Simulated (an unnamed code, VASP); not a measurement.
# GeF2 (CdI2 type (invented)) in two plane-wave programs, part 2 of 2

Aim: how closely do two programs agree when they are given the same cell, functional and k mesh? The cell is generated by rule, not measured, and may not be a known phase. The cell is taken from a series of runs on this material, whose earlier steps may have relaxed, scaled, displaced or heated it; both programs get it as it stands.

VASP 6.6.1 and the unnamed code.

So far: Set-up; VASP: zone-centre phonons, LDA.

**2. VASP: zone-centre phonons, LDA (continued)**

Level of this step: LDA; plane waves and PAW (Ge_d, F); invented cell (VASP).

Parts of OUTCAR (step 2):

```text
ion  position               nearest neighbor table
   1  0.000  0.000  0.000-   2 2.21   3 2.21   2 2.21   3 2.21   3 2.21   2 2.21
   2  0.333  0.667  0.254-   1 2.21   1 2.21   1 2.21
   3  0.667  0.333  0.746-   1 2.21   1 2.21   1 2.21

  LATTYP: Found a hexagonal cell.
 ALAT       =     3.3480024127
 C/A-ratio  =     1.2520262731

 Subroutine GETGRP returns: Found 12 space group operations
 (whereof 12 operations were pure point group operations)

The static configuration has the point symmetry D_3d.

 Found     62 irreducible k-points:

   k-points           NKPTS =     62   k-points in BZ     NKDIM =     62   number of bands    NBANDS=     20

   dimension x,y,z NGX =    28 NGY =   28 NGZ =   36
   dimension x,y,z NGXF=    56 NGYF=   56 NGZF=   72

   ENCUT  =  600.0 eV  44.10 Ry    6.64 a.u.   6.69  6.69  8.37*2*pi/ulx,y,z

   NELECT =      28.0000    total number of electrons

 k-points in reciprocal lattice and weights: Automatic mesh
   0.00000000  0.00000000  0.00000000       0.002
   0.11111111 -0.00000000  0.00000000       0.012
   0.22222222 -0.00000000  0.00000000       0.012
   0.33333333  0.00000000  0.00000000       0.012
   0.44444444 -0.00000000  0.00000000       0.012
   0.11111111  0.11111111  0.00000000       0.012
   0.22222222  0.11111111  0.00000000       0.025
   0.33333333  0.11111111  0.00000000       0.025
   0.44444444  0.11111111  0.00000000       0.012
[...]
0.33333333  0.22222222  0.50000000       0.025
   0.33333333  0.33333333  0.50000000       0.004

 average (electrostatic) potential at core
       1 -77.3016       2 -76.6556       3 -76.6556

  Total        1.7652558      1.7652558      0.0917591     -0.0000000      0.0000000      0.0000000
  in kB       69.5051332     69.5051332      3.6129194     -0.0000000      0.0000000      0.0000000
  external PRESSURE =      47.5410619 kB  Pullay stress =       0.0000000 kB

  energy-cutoff  :      600.00
  volume of cell :       40.69
      direct lattice vectors                 reciprocal lattice vectors
     3.348002413 -0.000000000  0.000000000     0.298685567  0.172446193  0.000000000
    -1.674001206  2.899455141  0.000000000     0.000000000  0.344892385  0.000000000
     0.000000000  0.000000000  4.191786983     0.000000000  0.000000000  0.238561741

 POSITION                                       TOTAL-FORCE (eV/Angst)
 -----------------------------------------------------------------------------------
      0.00000      0.00000      0.00000         0.000000     -0.000000      0.000000
     -0.00000      1.93297      1.06523        -0.000000      0.000000      0.042807
      1.67400      0.96649      3.12655         0.000000     -0.000000     -0.042807
 -----------------------------------------------------------------------------------
    total drift:                                0.000000      0.000000      0.000000

 MACROSCOPIC STATIC DIELECTRIC TENSOR (including local field effects in DFT)
 ------------------------------------------------------
           4.044763    -0.000000     0.000000
          -0.000000     4.044763    -0.000000
           0.000000    -0.000000     2.885408
 ------------------------------------------------------

 PIEZOELECTRIC TENSOR (including local field effects)  for field in x, y, z        (C/m^2)
          XX          YY          ZZ          XY          YZ          ZX
  --------------------------------------------------------------------------------
  x     0.00000     0.00000     0.00000     0.00000     0.00000     0.00000
  y     0.00000     0.00000     0.00000     0.00000     0.00000     0.00000
  z     0.00000     0.00000     0.00000     0.00000     0.00000     0.00000

 BORN EFFECTIVE CHARGES (including local field effects) (in |e|, cummulative output)
 ---------------------------------------------------------------------------------
 ion    1
    1     3.98636    -0.00000    -0.00000
    2    -0.00000     3.98636     0.00000
    3     0.00000    -0.00000     1.73069
 ion    2
    1    -1.99318     0.00000     0.00000
    2     0.00000    -1.99318     0.00000
    3    -0.00000     0.00000    -0.86535
 ion    3
    1    -1.99318     0.00000     0.00000
    2     0.00000    -1.99318     0.00000
    3     0.00000     0.00000    -0.86535

 Eigenvectors and eigenvalues of the dynamical matrix
 ----------------------------------------------------

   1 f  =    9.239551 THz    58.053808 2PiTHz  308.198233 cm-1    38.211694 meV
             X         Y         Z           dx          dy          dz
      0.000000  0.000000  0.000000     0.000000    0.000000   -0.000000
     -0.000000  1.932970  1.065234    -0.000000   -0.000000   -0.707107
      1.674001  0.966485  3.126553     0.000000    0.000000    0.707107

   2 f  =    7.811285 THz    49.079749 2PiTHz  260.556411 cm-1    32.304863 meV
             X         Y         Z           dx          dy          dz
      0.000000  0.000000  0.000000     0.000000    0.000000    0.584753
     -0.000000  1.932970  1.065234    -0.000000   -0.000000   -0.573613
      1.674001  0.966485  3.126553     0.000000    0.000000   -0.573613

   3 f  =    7.389435 THz    46.429192 2PiTHz  246.485034 cm-1    30.560236 meV
             X         Y         Z           dx          dy          dz
      0.000000  0.000000  0.000000    -0.000000   -0.000000    0.000000
     -0.000000  1.932970  1.065234     0.705785   -0.043216   -0.000000
      1.674001  0.966485  3.126553    -0.705785    0.043216   -0.000000

   4 f  =    7.389435 THz    46.429192 2PiTHz  246.485034 cm-1    30.560236 meV
             X         Y         Z           dx          dy          dz
      0.000000  0.000000  0.000000    -0.000000   -0.000000   -0.000000
     -0.000000  1.932970  1.065234    -0.043216   -0.705785    0.000000
      1.674001  0.966485  3.126553     0.043216    0.705785    0.000000

   5 f  =    0.014263 THz     0.089619 2PiTHz    0.475775 cm-1     0.058989 meV
             X         Y         Z           dx          dy          dz
      0.000000  0.000000  0.000000    -0.811922    0.038204   -0.000000
     -0.000000  1.932970  1.065234    -0.411444    0.019360   -0.000000
      1.674001  0.966485  3.126553    -0.411444    0.019360   -0.000000

   6 f  =    0.014263 THz     0.089619 2PiTHz    0.475775 cm-1     0.058989 meV
             X         Y         Z           dx          dy          dz
      0.000000  0.000000  0.000000     0.038204    0.811922   -0.000000
     -0.000000  1.932970  1.065234     0.019360    0.411444   -0.000000
      1.674001  0.966485  3.126553     0.019360    0.411444   -0.000000

   7 f/i=    0.013084 THz     0.082208 2PiTHz    0.436430 cm-1     0.054110 meV
             X         Y         Z           dx          dy          dz
      0.000000  0.000000  0.000000    -0.000000    0.000000    0.811212
     -0.000000  1.932970  1.065234    -0.000000    0.000000    0.413483
      1.674001  0.966485  3.126553    -0.000000    0.000000    0.413483

   8 f/i=    3.218265 THz    20.220958 2PiTHz  107.349778 cm-1    13.309670 meV
             X         Y         Z           dx          dy          dz
      0.000000  0.000000  0.000000    -0.035604   -0.581425    0.000000
     -0.000000  1.932970  1.065234     0.035129    0.573676    0.000000
      1.674001  0.966485  3.126553     0.035129    0.573676    0.000000

   9 f/i=    3.218265 THz    20.220958 2PiTHz  107.349778 cm-1    13.309670 meV
             X         Y         Z           dx          dy          dz
      0.000000  0.000000  0.000000     0.581425   -0.035604    0.000000
     -0.000000  1.932970  1.065234    -0.573676    0.035129   -0.000000
      1.674001  0.966485  3.126553    -0.573676    0.035129    0.000000

 MACROSCOPIC STATIC DIELECTRIC TENSOR IONIC CONTRIBUTION
 ------------------------------------------------------
          -0.000000     0.000000     0.000000
           0.000000    -0.000000    -0.000000
           0.000000    -0.000000     2.143849
 ------------------------------------------------------

 ELASTIC MODULI CONTR FROM IONIC RELAXATION (kBar)
 Direction    XX          YY          ZZ          XY          YZ          ZX
 --------------------------------------------------------------------------------
 XX        -812.5743   -642.7320   -506.2195      0.0000    119.0016      0.0000
 YY        -642.7320   -812.5743   -506.2195      0.0000   -119.0016     -0.0000
 ZZ        -506.2195   -506.2195   -352.1708      0.0000      0.0000     -0.0000
 XY           0.0000      0.0000      0.0000    -84.9211     -0.0000    160.4138
 YZ         119.0016   -119.0016      0.0000     -0.0000   -166.7593      0.0000
 ZX           0.0000     -0.0000     -0.0000    160.4138      0.0000   -303.0175
 --------------------------------------------------------------------------------

 PIEZOELECTRIC TENSOR IONIC CONTR  for field in x, y, z        (C/m^2)
          XX          YY          ZZ          XY          YZ          ZX
  --------------------------------------------------------------------------------
  x     0.00000     0.00000     0.00000    -0.00000    -0.00000     0.00000
  y     0.00000    -0.00000    -0.00000     0.00000    -0.00000    -0.00000
  z    -0.00000    -0.00000    -0.00000    -0.00000     0.00000     0.00000
```

**3. The unnamed code: zone-centre phonons, LDA**

Unnamed-code runs on norm-conserving files, of PseudoDojo where its log says so.

The same cell, functional (in two slightly different forms) and mesh now go to the unnamed code.

Input file input.yaml:

```yaml
crystal:
  lattice:
    - [3.3480024127, -3.0e-10, 0.0]
    - [-1.6740012061, 2.8994551414, 0.0]
    - [0.0, 0.0, 4.191786983]
  atoms:
    - { symbol: Ge, position: [0.0, 0.0, 0.0] }
    - { symbol: F, position: [0.3333333333, 0.6666666667, 0.254123995] }
    - { symbol: F, position: [0.6666666667, 0.3333333333, 0.745876005] }
kpoints:
  mp_grid: { grid: [9, 9, 6] }
hamiltonian:
  xc: lda
  pseudopotentials: { kind: nc, accuracy: standard }
scf:
  occupations: { method: fixed }
output:
  eigenvalues: true
basis:
  ecutwfc: 1142.88
phonons:
  method: dfpt
  dielectric: true
  rigid_motions: translations
```

On the command line:

```
$ dft run input.yaml --threads 4 --pin off --max-ram 9216MiB --backend cpu --events-out ev --progress --plain --runs-dir out
```

What it wrote:

```text
Engine: dft, aarch64-unknown-linux-gnu
Pseudopotentials: kind: nc
Pseudopotential: Ge, nc, valence charge 14, recommended cutoff 1061.244064 eV (normal), Ge.nc.paw (PseudoDojo's, or run here from an input of PseudoDojo's; its table is named by hamiltonian.pseudopotentials.accuracy)
Pseudopotential: F, nc, valence charge 7, recommended cutoff 1142.878222 eV (normal), F.nc.paw (PseudoDojo's, or run here from an input of PseudoDojo's; its table is named by hamiltonian.pseudopotentials.accuracy)
Functional definition: SPW92
  exchange = slater_x
  correlation = pw_c
Crystal: 3 atoms, lattice volume = 40.691 Å³
Basis set: ecut = 1142.88 eV, 3557 PW (Γ), exchange–correlation on 80×80×96 points (8 copies of the dense FFT grid, shifted against one another)
Bands: 18, of which v1, the nominal top of the filled ones, is band 14 counted from 1 (13 counted from 0)
Symmetry: 12 space group operations
k-points: 140 of 486 (irreducible under 2 space group operations, time reversal used)
Non-local potential: Ge, projectors of the file, l = 0: 2, l = 1: 2, l = 2: 2
Non-local potential: F, projectors of the file, l = 0: 2, l = 1: 2, l = 2: 1
Initial density: superposition of atomic densities (chi_scale 0.1, normalization cell, long waves kept (reshape's long-wave potential 0.20 eV rms))
Initial wavefunctions: pseudopotential atomic-orbital guess
Functional: x = slater, c = lda
SCF iter   1: F=—  HF=-3769.582059 eV  |F-HF|=—  |Δ(HF+E_count)|=         —  Δρ=1.59e-1  dr2=9.44e0  ethr=3.10e-3  ⟨swp⟩=5.6  Hψ=11844  notcnv=0  defer=265
preconditioner: auto → none  [insulator: Δε(μ)=0.871 eV  Ē_g=21.599 eV  n_scr=8 (ndim 8)  ℏωp=30.8 eV  f_vac=0.033  ε∞_Penn≈3.0]
SCF iter   2: F=—  HF=-3767.397403 eV  |F-HF|=—  |Δ(HF+E_count)|=    2.18e0  Δρ=1.07e-1  dr2=3.27e0  ethr=3.10e-3  ⟨swp⟩=4.9  Hψ=6985  notcnv=0  defer=271
SCF iter   3: F=—  HF=-3766.449189 eV  |F-HF|=—  |Δ(HF+E_count)|=   9.48e-1  Δρ=1.69e-2  dr2=7.35e-2  ethr=3.10e-3  ⟨swp⟩=2.8  Hψ=5389  notcnv=0  defer=272
SCF iter   4: F=—  HF=-3766.418525 eV  |F-HF|=—  |Δ(HF+E_count)|=   3.07e-2  Δρ=6.49e-3  dr2=5.61e-3  ethr=2.63e-4  ⟨swp⟩=3.0  Hψ=5884  notcnv=0  defer=276
SCF iter   5: F=—  HF=-3766.417060 eV  |F-HF|=—  |Δ(HF+E_count)|=   1.46e-3  Δρ=1.05e-3  dr2=3.79e-4  ethr=2.00e-5  ⟨swp⟩=3.6  Hψ=4142  notcnv=0  defer=274
SCF iter   6: F=—  HF=-3766.416961 eV  |F-HF|=—  |Δ(HF+E_count)|=   9.92e-5  Δρ=1.80e-4  dr2=1.60e-5  ethr=1.35e-6  ⟨swp⟩=2.3  Hψ=3667  notcnv=0  defer=191
SCF iter   7: F=—  HF=-3766.416958 eV  |F-HF|=—  |Δ(HF+E_count)|=   2.63e-6  Δρ=3.36e-5  dr2=1.56e-7  ethr=5.70e-8  ⟨swp⟩=2.2  Hψ=4454  notcnv=0  defer=21
SCF iter   8: F=—  HF=-3766.417126 eV  |F-HF|=—  |Δ(HF+E_count)|=   1.67e-4  Δρ=6.76e-6  dr2=2.11e-8  ethr=5.58e-10  ⟨swp⟩=2.2  Hψ=4455  notcnv=0  defer=5
SCF iter   9: F=—  HF=-3766.417126 eV  |F-HF|=—  |Δ(HF+E_count)|=   8.48e-9  Δρ=1.56e-6  dr2=1.31e-9  ethr=7.53e-11  ⟨swp⟩=2.9  Hψ=4359  notcnv=0  defer=5
SCF iter  10: F=-3766.417126 eV  HF=-3766.417126 eV  |F-HF|=9.09e-13  |Δ(HF+E_count)|=  4.94e-10  Δρ=9.34e-8  dr2=1.30e-12  ethr=1.00e-12  ⟨swp⟩=8.6  Hψ=16040  notcnv=0
SCF 1 converged in 10 iterations: F = -3766.417126 eV  dr2 = 1.30e-12
NSCF: frozen V_eff on 4 k-points
DFPT response loops at Γ: preconditioner auto → Resta (q_TF=auto, 2.564 Å⁻¹)  ε∞=5.7 (no band partly filled); β = 1.00, the filter's whole step (`scf.mixing.beta` (0.50) is not read by the response loops at its default; to damp them type it under 1.00, their step now; it binds the ground state too); Broyden in place of MSR1
── the response to a field inside a basis, on 10×10×6 k-points: an SCF that follows is theirs, and a resumed run solves both again ──
Bands: 15, of which v1, the nominal top of the filled ones, is band 14 counted from 1 (13 counted from 0)
k-points: 165 of 600 (irreducible under 4 space group operations)
Initial density: handed on by an earlier stage of this run
Initial wavefunctions: pseudopotential atomic-orbital guess (no wavefunctions were taken with the density)
Eigensolver: Dense (165 Hₖ)
SCF iter   1: F=—  HF=-3766.410312 eV  |F-HF|=—  |Δ(HF+E_count)|=         —  Δρ=1.62e-4  dr2=8.30e-7  ethr=1.00e-1
preconditioner: auto → none  [insulator: Δε(μ)=2.019 eV  Ē_g=17.877 eV  n_scr=8 (ndim 8)  ℏωp=30.8 eV  f_vac=0.110  ε∞_Penn≈4.0]
SCF iter   2: F=—  HF=-3766.410313 eV  |F-HF|=—  |Δ(HF+E_count)|=   1.19e-6  Δρ=8.11e-5  dr2=2.06e-7  ethr=2.97e-9
SCF iter   3: F=-3766.410314 eV  HF=-3766.410314 eV  |F-HF|=1.37e-9  |Δ(HF+E_count)|=   4.13e-7  Δρ=2.35e-6  dr2=1.62e-9  ethr=7.37e-10
SCF 1 converged in 3 iterations: F = -3766.410314 eV  dr2 = 1.62e-9
DFPT response loops at Γ: preconditioner auto → none (the input reference at scf.mixing.eps_inf says where Resta's filter doesn't serve); β = 0.50; Broyden in place of MSR1
SCF converged after 10 iterations
Free energy (F): -3766.417126 eV
Harris-Foulkes:  -3766.417126 eV  (|F-HF|=9.09e-13)
Internal energy: -3766.417126 eV  (E = F + TS)
E sigma→0 (E₀):  -3766.417126 eV
Fermi energy:    5.911273 eV
--- Per-component energies (eV) ---
  E_band       = -229.076529
  E_kinetic    = 2699.110749
  E_local      = -3030.049949  (includes V_loc(G=0)·N_el)
  E_nonlocal   = -1407.306109
  E_hartree    = 1117.552261
  E_xc         = -876.495297
  E_vxc        = -725.935767  (∫ρ·V_xc dr)
  E_ewald      = -2269.228781
  E_smearing   = -0.000000  (= −TS)
  E_closure    = 0.000000  (closes the sum)
  Σ components = -3766.417126   (vs F -3766.417126, Δ=0.00e0)
--- Band table (eV; the first three rows and the last of 140) ---
  k-point 0: bands = [... 10 lower, 1.7347, 1.7347, 2.7326, 2.9238, 9.0271, 12.6408, 12.6408, 15.5364]
  k-point 1: bands = [... 10 lower, 1.7324, 1.7324, 2.1661, 3.5804, 8.7130, 12.6175, 12.6175, 16.1904]
  k-point 2: bands = [... 10 lower, 1.7075, 1.7257, 1.7257, 4.2700, 8.0854, 12.5720, 12.5720, 17.9082]
  k-point 139: bands = [... 10 lower, 1.0288, 2.2652, 2.2960, 5.4432, 9.9904, 10.8112, 12.3535, 16.2969]
--- Phonons (Γ-DFPT): 4 representative perturbations + reference, on 140 of 486 k-points (Σ response iterations 14) ---
  k mesh reduced under 2 symmetry operations, with k and −k counted as one. Each operation leaves every solved perturbation unchanged. A smaller set is not considered because the run solves the response to a homogeneous field
  ASR residual: 7.028e-5 → 0.000e0 eV/Å²; symmetrization residual: 2.505e-5 eV/Å²
  ASR residual per site (eV/Å²): 2.84e-5 7.03e-5 7.03e-5
  Γ frequencies (cm⁻¹): -117.67 -117.67 0.00 0.00 0.00 242.65 242.65 259.72 307.54
  ε∞ (high-frequency dielectric tensor):
        4.014869     0.000000     0.000000
        0.000000     4.014869     0.000000
        0.000000     0.000000     2.877575
  softest optical mode at Γ: -117.67 cm⁻¹; the repairs (sum rule, projections) moved no ω² at Γ by more than (2.06 cm⁻¹)²
  Born effective charges Z* (e; rows j = field, columns β = displacement):
    site 0:
         3.97085    0.00000    0.00000
         0.00000    3.97085    0.00000
         0.00000    0.00000    1.73337
    site 1:
        -1.98543   -0.00000   -0.00000
        -0.00000   -1.98543   -0.00000
        -0.00000   -0.00000   -0.86668
    site 2:
        -1.98543   -0.00000   -0.00000
        -0.00000   -1.98543   -0.00000
        -0.00000   -0.00000   -0.86668
  Z* charge neutrality: 2.785e-4 e pre-enforcement
  solved inside a basis spanned on kpoints, on 10×10×6 k-points, its susceptibility summed on 12×12×8: ε∞ is read to err by 9.8e-3, Z* by 1.5e-2 e (field_mesh: kpoints solves on kpoints); Z* is corrected for what the basis lacks
  optical modes at Γ without the LO–TO term, one row a degenerate level:
      ω (cm⁻¹)  modes    IR ((D/Å)²/amu)
       -117.67      2            29.1647
        242.65      2             0.0000
        259.72      1             2.7787
        307.54      1             0.0000
  optical modes at Γ + LO–TO along q̂ = [1.0000, 0.0000, 0.0000]:
      ω (cm⁻¹)  modes    IR ((D/Å)²/amu)
       -117.67      1            14.5823
        242.65      2             0.0000
        259.72      1             2.7787
        307.54      1             0.0000
        420.15      1            14.5823
  optical modes at Γ + LO–TO along q̂ = [0.0000, 1.0000, 0.0000]:
      ω (cm⁻¹)  modes    IR ((D/Å)²/amu)
       -117.67      1            14.5823
        242.65      2             0.0000
        259.72      1             2.7787
        307.54      1             0.0000
        420.15      1            14.5823
  optical modes at Γ + LO–TO along q̂ = [0.0000, 0.0000, 1.0000]:
      ω (cm⁻¹)  modes    IR ((D/Å)²/amu)
       -117.67      2            29.1647
        242.65      2             0.0000
        307.54      1             0.0000
        343.61      1             2.7787
```

It took 93 s on 4 threads of Arm Neoverse V1, shared host; peak memory 1.8 GiB.

Reading the cycles: dr2 is the Hartree energy of the density residual (eV), the measure of convergence; HF is the Harris–Foulkes estimate of the energy, which meets the free energy F at convergence.

**4. Comparison**

Known differences besides the potentials themselves: the two LDA forms differ slightly; fixed occupations in the unnamed code, narrow Gaussian smearing in VASP; VASP's response is taken on the typed mesh, the unnamed code refines its own for the field response alone; the cutoff is 1142.88 eV in the unnamed code and 600 eV in VASP; VASP's log shows a relativistic correction to its local exchange, the unnamed code's none. Total energies have different zeros and are not compared.

Compared:

```tsv
quantity	unnamed code	VASP	difference
ε∞ xx	4.01	4.04	-0.74 %
ε∞ yy	4.01	4.04	-0.74 %
ε∞ zz	2.88	2.89	-0.27 %
Born charge of Ge1 (mean of the diagonal) (e)	3.23	3.23	-0.01
Born charge of F2 (mean of the diagonal) (e)	-1.61	-1.62	0.00
optical mode 1 to 2 (imaginary, printed as negative) (cm⁻¹)	-117.7	-107.3	-10.3
optical mode 3 to 4 (cm⁻¹)	242.7	246.5	-1.56 %
optical mode 5 (cm⁻¹)	259.7	260.6	-0.32 %
optical mode 6 (cm⁻¹)	307.5	308.2	-0.21 %
```

Modes are paired by rising frequency, not by their patterns, so a pair may set unlike modes beside each other; they are those without the splitting of longitudinal modes.

**5. What came out**

* r.m.s. difference of the optical zone-centre modes, each program's sorted by frequency (zone-centre phonons, LDA): 6.4 cm⁻¹
* difference in optical mode 3 to 4 (zone-centre phonons, LDA): -1.6 %

The r.m.s. difference of the optical zone-centre modes, each program's sorted by frequency is 6.4 cm⁻¹ (zone-centre phonons, LDA). Among the rows given in per cent, the largest difference of the zone-centre phonons, LDA pair is in optical mode 3 to 4, -1.6 %. What causes the difference of the zone-centre phonons, LDA pair stays open here. How closely two codes agree says nothing of how well the functional describes the real material.

[Lines on the potential files, build, host, timing and source positions are cut from VASP's logs without a mark.]

[Logs are printed without paths, hosts, clocks, repeated set-up lines and the standing remarks that a program may print on its own settings, such as how far it seeks lower states.]

[Hosts, paths, dates, database ids (printed as entryN), source tags and the programs' standing remarks are cut or masked in the printed files.]

[VASP runs that did not converge can be left out without a line of their own.]
